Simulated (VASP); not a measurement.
A convergence study with VASP on Ni (fcc): one setting is varied, all else stays as given below, so the limit is that of these other settings.

```xyz
1
Lattice="0.0000 1.7600 1.7600 1.7600 0.0000 1.7600 1.7600 1.7600 0.0000" Properties=species:S:1:pos:R:3 pbc="T T T"
Ni     0.0000     0.0000     0.0000
```
Starting moments (μB, in the order of the record's atoms Ni): 0.8.

The numbers are results of LDA (Ceperley-Alder, Perdew-Zunger), VASP's LDA PAW potentials (set 64) (plane waves; VASP), not measurements. The tightest run used: 550 eV cut-off, 28×28×28 Γ-centred mesh, tetrahedra with Blöchl corrections, potentials Ni.

```tsv
setting	E (eV/atom)	pressure (GPa)	moment (μB)	irreducible k-points
3×3×3 mesh	-6.5592	-15.28	0.369	4
4×4×4 mesh	-6.6001	-19.21	0.357	8
5×5×5 mesh	-6.4696	-15.95	0.513	10
6×6×6 mesh	-6.5508	-18.17	0.458	16
7×7×7 mesh	-6.5291	-17.87	0.506	20
8×8×8 mesh	-6.5187	-17.32	0.532	29
10×10×10 mesh	-6.5278	-17.45	0.559	47
11×11×11 mesh	-6.5246	-17.57	0.556	56
```

Q: These are the cheaper rows. Estimate the results at 28×28×28 mesh, and how far the last row shown lies from them.

A: 
```
quantity        tightest run  last row shown is off by
--------------  ------------  ------------------------
E (eV/atom)          -6.5273                    0.0026
pressure (GPa)        -17.41                     -0.15
moment (μB)            0.593                    -0.036
```

The compound is Ni in the fcc structure. The cell was not relaxed at this level.
